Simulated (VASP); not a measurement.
Level of theory: B3LYP hybrid, VASP's PBE PAW potentials (set 64) (plane waves; VASP).

VASP ran on this input.

File KPOINTS_OPT:
```
named points and PBE's band edges
8
Reciprocal
  0.000000   0.000000   0.000000 1 ! GAMMA
 -0.500000  -0.500000   0.000000 1 ! X
  0.000000   0.000000   0.500000 1 ! L
 -0.500000  -0.250000   0.250000 1 ! W
 -0.375000   0.000000   0.375000 1 ! K
 -0.375000  -0.375000   0.250000 1 ! U
  0.000000   0.000000   0.035710 1 ! near an edge
 -0.035710  -0.035710   0.000000 1 ! near an edge
```

**KPOINTS**
```
Automatic mesh
0
Gamma
6 6 6
0 0 0
```

POSCAR:
```
ZnSe
1
    0.0000000000     2.8698492404     2.8698492404
    2.8698492404     0.0000000000     2.8698492404
    2.8698492404     2.8698492404     0.0000000000
Zn Se
1 1
Direct
  1.0000000000   0.0000000000   1.0000000000
  0.2500000000   0.2500000000   0.2500000000
```

INCAR:
```
! general
SYSTEM   = ZnSe
PREC     = Accurate
ENCUT    = 520   ! plane-wave cut-off (eV)
LREAL    = .False.   ! projection in real space or not
LASPH    = .True.
ISYM     = 3

! electronic loop
EDIFF    = 1E-6   ! SCF stop (eV)
NELM     = 60
ALGO     = Normal   ! blocked Davidson
LMAXMIX  = 4   ! l cut-off of mixed one-centre charges

! smearing
ISMEAR   = 0
SIGMA    = 0.05   ! width (eV)

! functional
GGA      = B3
AGGAC    = 0.81
AGGAX    = 0.72
ALDAC    = 0.19
LHFCALC  = .True.
AEXX     = 0.2
HFRCUT   = -1
PRECFOCK = Fast

! ions
ISIF     = 2   ! forces and stress, cell fixed

! output
LWAVE    = .False.
LCHARG   = .False.
```

POTCAR, in this order: Zn Se (PBE.64 set). Program: vasp_std. Read from the step before: WAVECAR.

Question: Predict the energy per atom (σ→0), pressure, band gap (over the mesh, the named points and PBE's band edges).

Answer: 
| Item | Result |
|---|---|
| energy per atom (σ→0) | -3339 meV/atom |
| band gap (over the mesh, the named points and PBE's band edges) | 2.47 eV |
| pressure | 1.28 GPa |

OSZICAR:
```
...
DAV:   3    -0.667916727820E+01    0.13821E-02   -0.10509E-02   506   0.161E+00    0.454E-01
DAV:   4    -0.667896063233E+01    0.20665E-03   -0.12852E-03   461   0.335E-01    0.288E-01
DAV:   5    -0.667896812559E+01   -0.74933E-05   -0.22799E-04   491   0.104E-01    0.185E-01
DAV:   6    -0.667896804088E+01    0.84712E-07   -0.17626E-05   481   0.427E-02    0.112E-01
DAV:   7    -0.667896517565E+01    0.28652E-05   -0.23839E-06   456   0.163E-02    0.653E-02
DAV:   8    -0.667896429158E+01    0.88407E-06   -0.13495E-06   303   0.110E-02
   1 F= -.66789643E+01 E0= -.66789643E+01  d E =-.315462E-17
       N       E                     dE             ncg
```

The compound is ZnSe in the zinc blende structure. The cell was relaxed first with PBE, not B3LYP, so a pressure remains.
